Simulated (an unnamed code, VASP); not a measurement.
# TiS2: VASP beside the unnamed code, part 3 of 3

Wanted: the spread between two codes on one cell, functional and k mesh. The cell is taken from a series of runs on this material, whose earlier steps may have relaxed, scaled, displaced or heated it; both programs get it as it stands.

VASP 6.6.1 and the unnamed code.

So far: Starting point; the unnamed code: zone-centre phonons, LDA, pair 1; VASP: zone-centre phonons, LDA, pair 1; Comparison.

### 5. The unnamed code: zone-centre phonons, LDA, pair 2

Level of this step: the unnamed code beside VASP: Kohn-Sham DFT, plane waves, LDA (unnamed code).

Second derivatives magnify differences that forces hide, and they need a tight electronic threshold.

The cell is taken from a series of runs on this material, whose earlier steps may have relaxed, scaled, displaced or heated it; both programs get it as it stands.

Input file input.yaml:

```yaml
crystal:
  lattice:
    - [3.2536976781, 0.0, 0.0]
    - [-1.6268488391, 2.8177848455, 0.0]
    - [0.0, 0.0, 29.504]
  atoms:
    - { symbol: Ti, position: [0.0, 0.0, 0.3389370933] }
    - { symbol: S, position: [0.3333333333, 0.6666666667, 0.3879406322] }
    - { symbol: S, position: [0.6666666667, 0.3333333333, 0.2899335544] }
  periodic: [true, true, false]
kpoints:
  mp_grid: { grid: [15, 15, 1] }
hamiltonian:
  xc: lda
  pseudopotentials: { kind: paw, paw: { folder: soft_1 }, xc_functional: pbe }
scf:
  occupations: { method: methfessel_paxton, width: 0.2 }
output:
  eigenvalues: true
phonons:
  method: dfpt
```

Run with:

```
$ dft run input.yaml --threads 4 --pin off --max-ram 16384MiB --backend cpu --events-out ev --progress --plain --runs-dir out
```

Numbers of over 12 decimals in the logs are rounded to 6 here.

Output:

```text
[...]
Crystal: 3 atoms, lattice volume = 270.499 Å³
Basis set: ecut = 420 eV, 5379 PW (Γ), exchange–correlation on 48×48×400 points (8 copies of the dense FFT grid, shifted against one another)
Bands: 16, of which v1, the nominal top of the filled ones, is band 12 counted from 1 (11 counted from 0)
Symmetry: 12 space group operations
[...]
k-point 2: bands = [... 8 lower, -8.3629, -7.1346, -7.0052, -6.3190, -5.1721, -4.4227, -4.3510, -2.4737]
  k-point 63: bands = [... 8 lower, -8.9677, -8.8004, -8.5550, -7.6579, -4.7805, -4.2451, -3.6215, -2.8035]
[...]
ASR residual: 3.531e-5 → 0.000e0 eV/Å²; symmetrization residual: 2.022e-5 eV/Å²
[...]
ASR residual per site (eV/Å²): 3.53e-5 1.90e-5 1.84e-5
  Γ frequencies (cm⁻¹): 0.00 0.00 0.00 168.95 168.95 244.90 244.90 338.66 404.20
[...]
[key lines of the parts left out:]
SCF converged after 12 iterations
Free energy (F): -4193.288901 eV
Fermi energy:    -5.908238 eV
```

It took 65 s on 4 threads of Arm Neoverse V1, shared host; peak memory 1.2 GiB.

### 6. VASP: zone-centre phonons, LDA, pair 2

The same cell, functional (in two slightly different forms), mesh and smearing now go to VASP, with its own data sets.

Input file INCAR:

```
SYSTEM = TiS2
PREC = Accurate
ENCUT = 500
EDIFF = 1E-08
NELM = 120
ISMEAR = 1
SIGMA = 0.2
LREAL = .FALSE.
ALGO = Normal
GGA = PW92
NBANDS = 18
LASPH = .TRUE.
LORBIT = 11
LWAVE = .FALSE.
LCHARG = .FALSE.
ISIF = 2
IBRION = 8
GGA_COMPAT = .FALSE.
NELMDL = -8
KPAR = 2
```

Input file POSCAR:

```
TiS2
1.0
    3.2536976781      0.0000000000      0.0000000000
   -1.6268488391      2.8177848455      0.0000000000
    0.0000000000      0.0000000000     29.5040000000
Ti S
1 2
Direct
    0.0000000000      0.0000000000      0.3389370933
    0.3333333333      0.6666666667      0.3879406322
    0.6666666667      0.3333333333      0.2899335544
```

Input file KPOINTS:

```
Automatic mesh
0
Gamma
15 15 1
0 0 0
```

Potentials, in the order of the species: Ti_sv and S (LDA family, release 64).

Run with:

```
$ mpirun -np 2 vasp_std
```

Output:

```text
[banner, memory and clock lines left out]
running    2 mpi-ranks, on    1 nodes
[...]
[... a notice as in an earlier step ...]

 LDA part: xc-table for (Slater(with rela. corr.)+PW92), standard interpolation
 POSCAR, INCAR and KPOINTS ok, starting setup
[...]
entering main loop
       N       E                     dE             d eps       ncg     rms          rms(c)
DAV:   1     0.178858199170E+03    0.17886E+03   -0.10808E+04  1188   0.993E+02
DAV:   2     0.155372123071E+01   -0.17730E+03   -0.17255E+03  1296   0.251E+02
DAV:   3    -0.237614793373E+02   -0.25315E+02   -0.25200E+02  1632   0.883E+01
DAV:   4    -0.249893203634E+02   -0.12278E+01   -0.12253E+01  1324   0.185E+01
[...]
DAV:  30    -0.218086795865E+02   -0.89005E-07   -0.96054E-10   772   0.236E-04    0.666E-05
DAV:  31    -0.218086796024E+02   -0.15927E-07   -0.94692E-11   686   0.173E-04    0.275E-05
DAV:  32    -0.218086796075E+02   -0.50532E-08    0.18237E-10   620   0.492E-05
   1 F= -.21808680E+02 E0= -.21808795E+02  d E =0.346889E-03
[...]
RMM:  12    -0.956268932225E-01    0.37785E-06    0.25713E-07 10861   0.483E-04    0.433E-05
RMM:  13    -0.956269827689E-01   -0.89546E-07   -0.12188E-06 10745   0.294E-04    0.237E-05
RMM:  14    -0.956269759161E-01    0.68528E-08    0.62385E-08 11024   0.177E-04    0.854E-06
 first order change of Fermi-energy   0.32700E-03
 force on displaced ion       2 direction 1 :  -4.245   0.000   0.002
 Linear response progress:
  Degree of freedom:   4/  4
       N       E                     dE             d eps       ncg     rms          rms(c)
RMM:   1    -0.172784205011E+00   -0.17278E+00   -0.17520E-01  2386   0.215E+00
RMM:   2    -0.153056225012E+00    0.19728E-01   -0.12566E-02  1973   0.649E-01    0.197E-01
RMM:   3    -0.153417853465E+00   -0.36163E-03   -0.15530E-03  1861   0.278E-01    0.143E-01
RMM:   4    -0.153553341565E+00   -0.13549E-03   -0.81577E-04  1949   0.220E-01    0.770E-02
[...]
RMM:  24    -0.153652452491E+00   -0.87843E-09   -0.15198E-07  2280   0.330E-05    0.846E-07
RMM:  25    -0.153652452310E+00    0.18093E-09    0.15854E-07  2194   0.320E-05    0.433E-07
RMM:  26    -0.153652453202E+00   -0.89206E-09   -0.48918E-08  2118   0.315E-05    0.147E-07
 first order change of Fermi-energy  -0.26522E+00
 force on displaced ion       2 direction 3 :   0.000  -0.000 -10.875
 Linear response finished
```

Parts of OUTCAR (step 6):

```text
  Total        1.1144037      1.1144037     -0.0145477     -0.0000000      0.0000000      0.0000000
  in kB        6.6006574      6.6006574     -0.0861668     -0.0000000      0.0000000      0.0000000
  external PRESSURE =       4.3717160 kB  Pullay stress =       0.0000000 kB

 POSITION                                       TOTAL-FORCE (eV/Angst)
 -----------------------------------------------------------------------------------
      0.00000      0.00000     10.00000         0.000000     -0.000000      0.000000
     -0.00000      1.87852     11.44580         0.000000     -0.000000      0.004413
      1.62685      0.93926      8.55420        -0.000000      0.000000     -0.004413
 -----------------------------------------------------------------------------------
    total drift:                                0.000000      0.000000     -0.000003

[... 1 part as in an earlier step ...]

[... 1 further part left out ...]
```

### 7. Comparison

Compared:

```tsv
quantity	unnamed code	VASP	difference
optical mode 1 to 2 (cm⁻¹)	168.9	167.9	+0.63 %
optical mode 3 to 4 (cm⁻¹)	244.9	244.7	+0.08 %
optical mode 5 (cm⁻¹)	338.7	338.3	+0.11 %
optical mode 6 (cm⁻¹)	404.2	404.2	-0.01 %
```

Modes are paired by rising frequency, not by their patterns, so a pair may set unlike modes beside each other; they are those without the splitting of longitudinal modes. Where the cell holds vacuum, a pressure given here is an average over it and none of the material.

### 8. What came out

- r.m.s. difference of the optical zone-centre modes, each program's sorted by frequency (zone-centre phonons, LDA, pair 1): 0.35 cm⁻¹
- r.m.s. difference of the optical zone-centre modes, each program's sorted by frequency (zone-centre phonons, LDA, pair 2): 0.64 cm⁻¹
- difference in optical mode 1 to 2 (zone-centre phonons, LDA, pair 2): +0.6 %

In words: The r.m.s. difference of the optical zone-centre modes, each program's sorted by frequency is 0.35 cm⁻¹ (zone-centre phonons, LDA, pair 1). Among the rows given in per cent, the largest difference of the zone-centre phonons, LDA, pair 2 pair is in optical mode 1 to 2, +0.6 %. Such differences can come from data sets, numerical settings and the points named under the comparisons, not from the functional's error against experiment.

[Lines on the potential files, build, host, timing and source positions are cut from VASP's logs without a mark.]

[Logs are printed without paths, hosts, clocks, repeated set-up lines and the standing remarks that a program may print on its own settings, such as how far it seeks lower states.]

[Hosts, paths, dates, database ids (printed as entryN), source tags and the programs' standing remarks are cut or masked in the printed files.]

[VASP runs that did not converge can be left out without a line of their own.]
